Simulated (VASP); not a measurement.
# MgCdSe2: structure and properties in VASP, part 3 of 5

Aim: relax MgCdSe2, then compute properties on the relaxed cell. The cell is invented: it takes the structure of COD entry 9008673, MgSe (space group 225 there), with some of its atoms replaced by other elements, volume scaled by an estimate. It may not be a known or stable phase.

VASP 6.6.1, plane waves and PAW; the level of theory is named at each step.

So far, gap on the k-mesh (eV): step 2 (rough relaxation of the start cell) 1.04; step 3 (relaxing cell and atoms (PW91)) 0.795. The relaxed cell has a = 3.981, c = 19.466 Å (conventional setting).

## (4) Density, ELF and potential (PW91)

Level of this step: PW91; plane waves and PAW (Cd, Se, Mg); invented cell (VASP).

The relaxed cell gets a fresh self-consistent run, on a basis set for its own volume, to fix the density and to check the remaining stress.

INCAR

```
SYSTEM = MgCdSe2
PREC = Accurate
ENCUT = 400
EDIFF = 1E-06
NELM = 100
ISMEAR = -1
SIGMA = 0.05
LREAL = .FALSE.
ALGO = Normal
GGA = 91
NBANDS = 19
LORBIT = 11
LWAVE = .FALSE.
LCHARG = .TRUE.
ISIF = 2
LELF = .TRUE.
LVHAR = .TRUE.
```

POSCAR

```
MgCdSe2
1.0
    1.9907338473      1.1493510012      6.4887012408
   -1.9907338473      1.1493510012      6.4887012408
    0.0000000000     -2.2987009961      6.4887012404
Cd Se Mg
1 2 1
Direct
    0.0000000000      0.0000000000      0.0000000000
    0.7537857083      0.7537857083      0.7537857083
    0.2462142917      0.2462142917      0.2462142917
    0.5000000000      0.5000000000      0.5000000000
```

KPOINTS

```
Automatic mesh
0
Gamma
7 7 7
0 0 0
```

Potentials, in the order of the species: Cd, Se and Mg (PBE family, release 64).

The run is started by

```
> mpirun -np 2 vasp_std
```

What it wrote:

```text
[banner, memory and clock lines left out]
running    2 mpi-ranks, on    1 nodes
 distrk:  each k-point on    2 cores,    1 groups
 distr:  one band on    1 cores,    2 groups

 POSCAR found type information on POSCAR CdSeMg
 POSCAR found :  3 types and       4 ions
 [... a notice as in an earlier step ...]

 LDA part: xc-table for (Slater(with rela. corr.)+CA(PZ))
 , standard interpolation
|                                                                             |
|           W    W    AA    RRRRR   N    N  II  N    N   GGGG   !!!           |
|           W    W   A  A   R    R  NN   N  II  NN   N  G    G  !!!           |
|           W    W  A    A  R    R  N N  N  II  N N  N  G       !!!           |
|           W WW W  AAAAAA  RRRRR   N  N N  II  N  N N  G  GGG   !            |
|           WW  WW  A    A  R   R   N   NN  II  N   NN  G    G                |
|           W    W  A    A  R    R  N    N  II  N    N   GGGG   !!!           |
|                                                                             |
|     The number of bands has been changed from the values supplied in        |
|     The orbitals not found in the WAVECAR file will be initialized with     |
|     random numbers, which is usually adequate. For correlated               |
|     calculations, however, you should redo the groundstate calculation.     |
|     I found NBANDS = 19. Now, NBANDS = 20.                                  |
|                                                                             |

 POSCAR, INCAR and KPOINTS ok, starting setup
 FFT: planning ... GRIDC
 FFT: planning ... GRID_SOFT
 FFT: planning ... GRID
 WAVECAR not read
 entering main loop
       N       E                     dE             d eps       ncg     rms          rms(c)
DAV:   1     0.123833519460E+03    0.12383E+03   -0.10246E+04  1792   0.921E+02
DAV:   2    -0.620920101777E+01   -0.13004E+03   -0.12518E+03  2028   0.231E+02
DAV:   3    -0.135653002366E+02   -0.73561E+01   -0.73273E+01  2160   0.549E+01
DAV:   4    -0.136145130780E+02   -0.49213E-01   -0.49201E-01  2020   0.441E+00
DAV:   5    -0.136148022143E+02   -0.28914E-03   -0.28913E-03  2164   0.337E-01    0.607E+00
DAV:   6    -0.128011593923E+02    0.81364E+00   -0.15798E+00  1940   0.122E+01    0.527E+00
DAV:   7    -0.127398068284E+02    0.61353E-01   -0.47716E-01  2060   0.380E+00    0.272E+00
DAV:   8    -0.127384777856E+02    0.13290E-02   -0.31491E-02  1980   0.189E+00    0.377E-01
DAV:   9    -0.127380292881E+02    0.44850E-03   -0.44768E-03  2076   0.741E-01    0.974E-02
DAV:  10    -0.127380198870E+02    0.94011E-05   -0.65742E-04  1948   0.231E-01    0.624E-02
DAV:  11    -0.127380442189E+02   -0.24332E-04   -0.77564E-05  2044   0.616E-02    0.136E-02
DAV:  12    -0.127380388069E+02    0.54120E-05   -0.16723E-05  1996   0.289E-02    0.561E-03
DAV:  13    -0.127380387205E+02    0.86447E-07   -0.20039E-06  1920   0.845E-03
   1 F= -.12738039E+02 E0= -.12738027E+02  d E =-.232379E-04
```

Wall time 30 s (2 MPI ranks of Intel Xeon 6975P-C (Granite Rapids), shared host); peak memory 0.48 GiB.

OUTCAR, selected parts (step 4):

```text
  LATTYP: Found a trigonal (rhomboedric) cell.
 ALAT       =     6.8838414252
 COS(alpha) =     0.8327390027

The static configuration has the point symmetry D_3d.

 Found     44 irreducible k-points:

   k-points           NKPTS =     44   k-points in BZ     NKDIM =     44   number of bands    NBANDS=     20

   ENCUT  =  400.0 eV  29.40 Ry    5.42 a.u.  11.23 11.23 11.23*2*pi/ulx,y,z

   NELECT =      26.0000    total number of electrons

 E-fermi :   2.9604

 k-point     1 :       0.0000    0.0000    0.0000
  band No.  band energies     occupation
    ...
      9       2.2211      2.00000
     10       2.2211      2.00000
     11       2.2596      2.00000
     12       2.2596      2.00000
     13       2.2662      2.00000
     14       3.7261      0.00000
     15       5.9816      0.00000
     16       8.2071      0.00000
     17       8.2071      0.00000
     18       9.4395      0.00000
    ...

 k-point     2 :       0.1429    0.0000   -0.0000
  band No.  band energies     occupation
    ...
      9       0.9671      2.00000
     10       1.1531      2.00000
     11       2.0055      2.00000
     12       2.0877      2.00000
     13       2.2787      2.00000
     14       5.0261      0.00000
     15       6.6356      0.00000
     16       7.5157      0.00000
     17       8.7260      0.00000
     18       9.7109      0.00000
    ...

  Total       -0.0217894     -0.0217894      0.0033033      0.0000000      0.0000000     -0.0000000
  in kB       -0.3919055     -0.3919054      0.0594136      0.0000000      0.0000000     -0.0000000
  external PRESSURE =      -0.2414658 kB  Pullay stress =       0.0000000 kB

 POSITION                                       TOTAL-FORCE (eV/Angst)
 -----------------------------------------------------------------------------------
      0.00000      0.00000      0.00000         0.000000     -0.000000      0.000000
      0.00000      0.00000     14.67327         0.000000     -0.000000     -0.004304
      0.00000      0.00000      4.79283         0.000000      0.000000      0.004304
      0.00000      0.00000      9.73305        -0.000000     -0.000000      0.000000
 -----------------------------------------------------------------------------------
    total drift:                               -0.000000      0.000000     -0.000000

  FREE ENERGIE OF THE ION-ELECTRON SYSTEM (eV)
  ---------------------------------------------------
  free  energy   TOTEN  =       -12.7380387205 eV

  energy  without entropy=      -12.7380154825  energy(sigma->0) =      -12.73802710

 total charge
# of ion       s       p       d       tot
------------------------------------------
    1        0.386   0.238   9.577  10.201
    2        1.449   2.422   0.015   3.886
    3        1.449   2.422   0.015   3.886
    4        0.143   0.113   0.029   0.285
--------------------------------------------------
tot          3.427   5.194   9.636  18.257

[... 3 parts as in an earlier step ...]

[... 7 further parts left out ...]
```

Numbers from this step:

* SCF cycles: 13
* bands: 20
* pressure: -0.02415 GPa
* gap on the k-mesh: 0.7945 eV

Valence electrons inside each PAW sphere by angular momentum. Sphere charges, by row:

| atom | s (e) | p (e) | d (e) | tot (e) |
| --- | --- | --- | --- | --- |
| Cd1 | 0.386 | 0.238 | 9.577 | 10.2 |
| Se2 | 1.449 | 2.422 | 0.015 | 3.886 |
| Se3 | 1.449 | 2.422 | 0.015 | 3.886 |
| Mg4 | 0.143 | 0.113 | 0.029 | 0.285 |

ELF in the ac plane of the conventional cell at fractional y = 0.000, with atoms of Cd and Se and Mg within 0.2 Å of it. It is the smooth field of the valence electrons, not physical close to the nuclei.

Ten even steps from '_' (0.01) to '@' (0.85), each cell a mean:
```
....::::..::::--::::..::....
......::==##%%%%##**--::....
____..--**%%@@@@@@##++::____
........::==++**++--::......
%%%%%%##++--....::==**##%%%%
**%%@@@@%%++::..--##@@@@@@##
%%@@@@%%**--....::==##@@@@%%
**++==--............::--++**
______....::::::::....______
____..--++**######**==::..__
__..--++**##%%%%%%##**==::..
____..::--------------::____
____..--==============::..__
__..::++##%%%%%%%%##**==::..
____..::==++******++--::____
....__..................__..
####**==::..........--++**##
##%%@@@@##==....::++%%@@@@%%
##%%@@@@%%++::..--**@@@@@@%%
####**++==::....::--==**####
..__....--++**##**==::....__
____..--**%%@@@@@@##++::____
......::==**######++--......
____::::......::......::..__
```
Columns run along a (4.0 Å), rows up along c (19.5 Å), edges of the conventional cell, whose origin can differ from the input's. Atoms in or near the plane, at fractional coordinates: Cd at (0.00, 0.00), Se at (0.00, 0.75), Se at (0.00, 0.25), Mg at (0.00, 0.50).

Electrostatic potential energy in the ac plane of the conventional cell at fractional y = 0.000, with atoms of Cd and Se and Mg within 0.2 Å of it. With pseudopotentials it is smooth inside the atoms' cores, unlike the true potential.

Ten even steps from '_' (-38 eV) to '@' (4 eV), each cell a mean:
```
++****##%%@@@@@@@@@@%%****++
%%%%@@@@@@@@@@@@@@@@@@@@@@%%
@@@@@@@@@@@@%%%%@@@@@@@@@@@@
@@@@@@@@@@@@%%%%%%@@@@@@@@@@
**##%%@@@@@@%%%%@@@@@@@@%%##
::____**@@@@@@@@@@@@%%--____
....--##@@@@@@@@@@@@%%**::..
@@@@@@@@@@%%%%%%%%@@@@@@@@@@
@@@@@@@@@@@@%%%%%%@@@@@@@@@@
@@@@@@@@@@@@%%%%@@@@@@@@@@@@
%%%%%%@@@@@@@@@@@@@@@@@@%%%%
----++##%%@@@@@@@@@@%%**==--
====**##%%@@@@@@@@@@%%##++==
%%%%@@@@@@@@@@%%@@@@@@@@@@%%
@@@@@@@@@@@@@@%%@@@@@@@@@@@@
@@@@@@@@@@%%%%%%%%@@@@@@@@@@
%%%%@@@@@@@@%%%%%%@@@@@@@@%%
..__::##@@@@@@@@@@@@%%==..__
..__::##@@@@@@@@@@@@%%++..__
%%%%@@@@@@@@%%%%%%@@@@@@@@%%
@@@@@@@@@@@@%%%%%%@@@@@@@@@@
@@@@@@@@@@@@%%%%%%@@@@@@@@@@
##%%%%@@@@@@@@@@@@@@@@%%%%%%
++++**##%%@@@@@@@@@@%%****++
```
Columns run along a (4.0 Å; values clipped at the 3rd and 97th percentile), rows up along c (19.5 Å), edges of the conventional cell, whose origin can differ from the input's. Atoms in or near the plane, at fractional coordinates: Cd at (0.00, 0.00), Se at (0.00, 0.75), Se at (0.00, 0.25), Mg at (0.00, 0.50).

Valence density in the ac plane of the conventional cell at fractional y = 0.000, with atoms of Cd and Se and Mg within 0.2 Å of it. It is the smooth field of the valence electrons, not physical close to the nuclei.

Values in e/Å³, 24 rows by 14 columns, each cell a mean:
```
4.7 3.3 1.5 0.5 0.2 0.1 0.1 0.1 0.1 0.1 0.3 0.8 2.2 4.0
0.2 0.2 0.2 0.1 0.2 0.2 0.3 0.3 0.2 0.2 0.2 0.1 0.2 0.2
0.0 0.0 0.1 0.1 0.2 0.2 0.3 0.3 0.3 0.2 0.1 0.1 0.1 0.0
0.1 0.1 0.1 0.1 0.1 0.1 0.1 0.1 0.1 0.1 0.1 0.1 0.1 0.1
0.5 0.4 0.3 0.2 0.1 0.1 0.1 0.1 0.1 0.1 0.2 0.3 0.4 0.5
0.2 0.6 0.8 0.6 0.3 0.1 0.1 0.1 0.1 0.2 0.4 0.7 0.8 0.4
0.6 0.7 0.7 0.4 0.2 0.1 0.1 0.1 0.1 0.2 0.3 0.6 0.7 0.6
0.2 0.2 0.2 0.1 0.1 0.2 0.2 0.2 0.2 0.1 0.1 0.1 0.2 0.2
0.0 0.0 0.1 0.1 0.1 0.2 0.2 0.2 0.2 0.1 0.1 0.1 0.0 0.0
0.0 0.0 0.1 0.1 0.2 0.2 0.3 0.3 0.3 0.2 0.1 0.1 0.1 0.0
0.1 0.1 0.1 0.1 0.2 0.2 0.3 0.3 0.2 0.2 0.1 0.1 0.1 0.1
0.0 0.0 0.1 0.1 0.1 0.1 0.1 0.1 0.1 0.1 0.1 0.1 0.0 0.0
0.0 0.0 0.1 0.1 0.1 0.1 0.1 0.1 0.1 0.1 0.1 0.1 0.1 0.0
0.1 0.1 0.1 0.1 0.2 0.2 0.3 0.3 0.3 0.2 0.2 0.1 0.1 0.1
0.0 0.0 0.1 0.1 0.1 0.2 0.3 0.3 0.3 0.2 0.1 0.1 0.0 0.0
0.0 0.0 0.1 0.1 0.1 0.2 0.2 0.2 0.2 0.1 0.1 0.1 0.1 0.0
0.3 0.3 0.2 0.2 0.1 0.1 0.2 0.2 0.2 0.1 0.2 0.2 0.3 0.3
0.4 0.6 0.7 0.5 0.3 0.1 0.1 0.1 0.1 0.2 0.4 0.6 0.7 0.5
0.4 0.7 0.7 0.5 0.3 0.1 0.1 0.1 0.1 0.2 0.4 0.6 0.8 0.6
0.3 0.3 0.2 0.2 0.1 0.1 0.1 0.1 0.1 0.1 0.1 0.2 0.3 0.3
0.0 0.0 0.1 0.1 0.1 0.1 0.2 0.2 0.1 0.1 0.1 0.1 0.1 0.0
0.0 0.1 0.1 0.1 0.2 0.2 0.3 0.3 0.3 0.2 0.1 0.1 0.1 0.0
0.5 0.4 0.2 0.2 0.2 0.2 0.2 0.2 0.2 0.2 0.2 0.2 0.3 0.4
6.4 4.5 2.1 0.6 0.2 0.1 0.1 0.1 0.1 0.1 0.3 1.0 3.0 5.5
```
Columns run along a (4.0 Å), rows up along c (19.5 Å), edges of the conventional cell, whose origin can differ from the input's. Atoms in or near the plane, at fractional coordinates: Cd at (0.00, 0.00), Se at (0.00, 0.75), Se at (0.00, 0.25), Mg at (0.00, 0.50).

In this run the pressure is -0.02 GPa, small enough to go on.

## (5) Bands along the symmetry lines (PW91)

The mesh alone shows little of the dispersion and can miss band extrema, so KPOINTS_OPT adds a path through the symmetry points after the self-consistent cycle.

INCAR

```
SYSTEM = MgCdSe2
PREC = Accurate
ENCUT = 400
EDIFF = 1E-06
NELM = 100
ISMEAR = -1
SIGMA = 0.05
LREAL = .FALSE.
ALGO = Normal
GGA = 91
NBANDS = 27
LORBIT = 11
LWAVE = .FALSE.
LCHARG = .FALSE.
KPAR = 2
```

POSCAR is that of step 4.

KPOINTS is that of step 4.

KPOINTS_OPT

```
Line mode
16
Line-mode
Reciprocal
  0.00000000   0.00000000   0.00000000 GAMMA
  0.50000000   0.00000000   0.00000000 L

  0.50000000   0.00000000   0.00000000 L
  0.50000000   0.18758361  -0.18758361 B1

  0.81241639   0.50000000   0.18758361 B
  0.50000000   0.50000000   0.50000000 Z

  0.50000000   0.50000000   0.50000000 Z
  0.00000000   0.00000000   0.00000000 GAMMA

  0.00000000   0.00000000   0.00000000 GAMMA
  0.34379181   0.00000000  -0.34379181 X

  0.65620819   0.34379181   0.00000000 Q
  0.50000000   0.50000000   0.00000000 F

  0.50000000   0.50000000   0.00000000 F
  0.65620819   0.65620819   0.18758361 P1

  0.65620819   0.65620819   0.18758361 P1
  0.50000000   0.50000000   0.50000000 Z

  0.50000000   0.00000000   0.00000000 L
  0.81241639   0.34379181   0.34379181 P
```

The run is started by

```
> mpirun -np 2 vasp_std
```

What it wrote:

```text
[... set-up lines as in an earlier step ...]
 entering main loop
       N       E                     dE             d eps       ncg     rms          rms(c)
DAV:   1     0.124072927682E+03    0.12407E+03   -0.99477E+03  2424   0.684E+02
DAV:   2    -0.681148611889E+01   -0.13088E+03   -0.12348E+03  2771   0.186E+02
DAV:   3    -0.135804040050E+02   -0.67689E+01   -0.67344E+01  2908   0.421E+01
DAV:   4    -0.136146173502E+02   -0.34213E-01   -0.34203E-01  2713   0.307E+00
DAV:   5    -0.136148031105E+02   -0.18576E-03   -0.18576E-03  2763   0.225E-01    0.607E+00
DAV:   6    -0.128029779167E+02    0.81183E+00   -0.10898E+00  2680   0.902E+00    0.528E+00
DAV:   7    -0.127398228120E+02    0.63155E-01   -0.37656E-01  2740   0.275E+00    0.270E+00
DAV:   8    -0.127382893329E+02    0.15335E-02   -0.26429E-02  2654   0.129E+00    0.386E-01
DAV:   9    -0.127380221365E+02    0.26720E-03   -0.26537E-03  2716   0.465E-01    0.942E-02
DAV:  10    -0.127380302402E+02   -0.81038E-05   -0.58015E-04  2713   0.179E-01    0.692E-02
DAV:  11    -0.127380433973E+02   -0.13157E-04   -0.60376E-05  2742   0.420E-02    0.151E-02
DAV:  12    -0.127380388028E+02    0.45945E-05   -0.11342E-05  2621   0.167E-02    0.573E-03
DAV:  13    -0.127380386336E+02    0.16923E-06   -0.12510E-06  2076   0.555E-03
   1 F= -.12738039E+02 E0= -.12738027E+02  d E =-.232194E-04
 Start KPOINTS_OPT (optional k-point list driver)
k-point batch [1-44\144]
       N       E                     dE             ncg
DAV:   1     0.214711720669E+04   -0.22114E+05     2456
DAV:   2    -0.348934637597E+04   -0.56365E+04     2828
DAV:   3    -0.376953412372E+04   -0.28019E+03     2876
DAV:   4    -0.377097705923E+04   -0.14429E+01     2802
DAV:   5    -0.377098571830E+04   -0.86591E-02     2766
DAV:   6    -0.377098582820E+04   -0.10990E-03     2855
DAV:   7    -0.377098582972E+04   -0.15175E-05     2164
DAV:   8    -0.377098582991E+04   -0.18436E-06     1903
[...]
k-point batch [133-144\144]
       N       E                     dE             ncg
DAV:   1     0.186421413238E+05   -0.79221E+04      656
DAV:   2     0.171104544737E+05   -0.15317E+04      783
DAV:   3     0.170334437632E+05   -0.77011E+02      813
DAV:   4     0.170330747545E+05   -0.36901E+00      752
DAV:   5     0.170330724237E+05   -0.23308E-02      820
DAV:   6     0.170330723937E+05   -0.29993E-04      773
DAV:   7     0.170330723933E+05   -0.41040E-06      636
```

The job ended after 1.9 min (2 MPI ranks; peak memory 0.77 GiB).

From OUTCAR (step 5):

```text
   k-points           NKPTS =     44   k-points in BZ     NKDIM =     44   number of bands    NBANDS=     27

   NELECT =      26.0000    total number of electrons

 E-fermi :   2.9604

 k-point     1 :       0.0000    0.0000    0.0000
  band No.  band energies     occupation
    ...
      9       2.2210      2.00000
     10       2.2210      2.00000
     11       2.2595      2.00000
     12       2.2595      2.00000
     13       2.2661      2.00000
     14       3.7261      0.00000
     15       5.9816      0.00000
     16       8.2071      0.00000
     17       8.2071      0.00000
     18       9.4395      0.00000
    ...

  Total       -0.0211289     -0.0211289      0.0038074      0.0000000      0.0000000      0.0000000
  in kB       -0.3800252     -0.3800252      0.0684809      0.0000000      0.0000000      0.0000000
  external PRESSURE =      -0.2305232 kB  Pullay stress =       0.0000000 kB

 POSITION                                       TOTAL-FORCE (eV/Angst)
 -----------------------------------------------------------------------------------
      0.00000      0.00000      0.00000        -0.000000      0.000000      0.000000
      0.00000      0.00000     14.67327        -0.000000     -0.000000     -0.004393
      0.00000      0.00000      4.79283        -0.000000      0.000000      0.004393
      0.00000      0.00000      9.73305         0.000000     -0.000000      0.000000
 -----------------------------------------------------------------------------------
    total drift:                               -0.000000     -0.000000     -0.000000

  FREE ENERGIE OF THE ION-ELECTRON SYSTEM (eV)
  ---------------------------------------------------
  free  energy   TOTEN  =       -12.7380386336 eV

  energy  without entropy=      -12.7380154141  energy(sigma->0) =      -12.73802702

[... 8 parts as in an earlier step ...]

[... 8 further parts left out ...]
```

Spin-orbit coupling is off here; it would split degenerate levels, and it lifts a valence top of Se p states by about 0.1 eV.

Numbers from this step:

| Item | Value |
| --- | --- |
| bands | 27 |
| pressure | -0.02305 GPa |
| least gap on mesh and path | 0.5668 eV |
| least direct gap on mesh and path | 0.7756 eV |
| valence top at k | 0.1604, 0, -0.1604 |
| conduction bottom at k | 0.5, 0.5, 0 |
| least direct gap at k | 0.5, 0.5, 0 |

The electronic bands at the labelled points (eV, zero at the valence-band top; v1 is the highest filled band, c1 the lowest empty one):

| point | v4 | v3 | v2 | v1 | c1 | c2 | c3 | c4 |
| --- | --- | --- | --- | --- | --- | --- | --- | --- |
| Γ | -0.32 | -0.28 | -0.28 | -0.28 | 1.18 | 3.44 | 5.66 | 5.66 |
| 0.47 of the way | -2.39 | -0.80 | -0.67 | -0.45 | 2.97 | 3.99 | 5.81 | 6.42 |
| L | -2.26 | -1.92 | -1.30 | -1.07 | 2.35 | 3.12 | 5.89 | 6.38 |
| 0.47 of the way | -2.65 | -2.41 | -1.46 | -1.42 | 3.03 | 4.32 | 5.47 | 5.83 |
| B1 | -2.79 | -2.67 | -1.21 | -1.13 | 2.40 | 3.61 | 5.96 | 6.62 |
| jump to B | -2.79 | -2.67 | -1.21 | -1.13 | 2.40 | 3.61 | 5.96 | 6.62 |
| 0.53 of the way | -1.71 | -1.44 | -0.91 | -0.58 | 2.93 | 4.34 | 5.79 | 5.84 |
| Z | -0.60 | -0.60 | -0.02 | -0.02 | 3.38 | 3.47 | 6.39 | 6.64 |
| 0.53 of the way | -0.50 | -0.50 | -0.11 | -0.11 | 2.28 | 3.52 | 5.93 | 5.93 |
| Γ | -0.32 | -0.28 | -0.28 | -0.28 | 1.18 | 3.44 | 5.66 | 5.66 |
| 0.53 of the way | -2.82 | -1.84 | -1.43 | -0.02 | 3.29 | 4.66 | 5.70 | 5.95 |
| X | -3.31 | -2.41 | -1.42 | -1.04 | 2.39 | 4.05 | 5.39 | 6.76 |
| jump to Q | -3.31 | -2.41 | -1.42 | -1.04 | 2.39 | 4.05 | 5.39 | 6.76 |
| 0.47 of the way | -2.75 | -1.65 | -1.17 | -0.55 | 1.43 | 4.35 | 4.60 | 5.55 |
| F | -1.87 | -1.84 | -0.26 | -0.21 | 0.57 | 3.41 | 4.76 | 5.66 |
| 0.53 of the way | -1.88 | -1.84 | -0.37 | -0.30 | 0.67 | 3.57 | 4.77 | 5.48 |
| P1 | -1.96 | -1.78 | -0.71 | -0.39 | 0.92 | 3.89 | 4.71 | 5.30 |
| 0.47 of the way | -1.68 | -1.31 | -1.22 | -0.15 | 2.50 | 4.65 | 5.20 | 5.94 |
| Z | -0.60 | -0.60 | -0.02 | -0.02 | 3.38 | 3.47 | 6.39 | 6.64 |
| jump to L | -2.26 | -1.92 | -1.30 | -1.07 | 2.35 | 3.12 | 5.89 | 6.38 |
| 0.53 of the way | -2.30 | -1.58 | -1.38 | -0.72 | 1.68 | 3.73 | 5.18 | 5.61 |
| P | -1.96 | -1.78 | -0.71 | -0.39 | 0.92 | 3.89 | 4.71 | 5.30 |

Of the projections kept (Cd, Se, Mg), the largest for each band there; the rest of the weight can lie on other orbitals:

| point | v4 | v3 | v2 | v1 | c1 | c2 | c3 | c4 |
| --- | --- | --- | --- | --- | --- | --- | --- | --- |
| Γ | Se 0.91 | Se 0.95 | Se 0.95 | Se 0.95 | Se 0.50 | Se 0.58 | Cd 0.45 | Cd 0.45 |
| L | Se 0.85 | Se 0.77 | Se 0.91 | Se 0.87 | Cd 0.56 | Mg 0.45 | Se 0.73 | Se 0.73 |
| B1 | Se 0.81 | Se 0.79 | Se 0.86 | Se 0.84 | Cd 0.56 | Mg 0.37 | Se 0.62 | Se 0.71 |
| B | Se 0.81 | Se 0.79 | Se 0.86 | Se 0.84 | Cd 0.56 | Mg 0.37 | Se 0.62 | Se 0.71 |
| Z | Se 0.96 | Se 0.96 | Se 0.91 | Se 0.91 | Se 0.63 | Se 0.57 | Se 0.57 | Cd 0.63 |
| Γ | Se 0.91 | Se 0.95 | Se 0.95 | Se 0.95 | Se 0.50 | Se 0.58 | Cd 0.45 | Cd 0.45 |

The path lowers the gap by 0.23 eV against the mesh alone, so a band edge lies off the mesh.

[end of part 3 of 5]

[Lines on the potential files, build, host, timing and source positions are cut from VASP's logs without a mark.]

[Logs are printed without paths, hosts, clocks, repeated set-up lines and the standing remarks that a program may print on its own settings, such as how far it seeks lower states.]

[Hosts, paths, dates, database ids (printed as entryN), source tags and the programs' standing remarks are cut or masked in the printed files.]

[A measured line is paired with the nearest computed mode of its activity, which favours agreement.]

[In band tables of VASP the shares of atoms and orbitals are scaled to a sum of 1 inside the atoms' spheres.]
